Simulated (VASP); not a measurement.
Method: PBEsol GGA, VASP's PBE PAW potentials (set 64) (plane waves; VASP). Each cell was relaxed at this level, without spin-orbit coupling.

### Question
Which of these comes out without a gap?
A) Be2C, Fm-3m (225)
B) PtSb2, Pa-3 (205)
C) CuCl, F-43m (216)
D) K2S, Fm-3m (225)

### Answer
B, PtSb2, Pa-3 (205). The others have gaps of 0.56 eV (CuCl, F-43m (216)), 2.35 eV (K2S, Fm-3m (225)), 1.06 eV (Be2C, Fm-3m (225)).
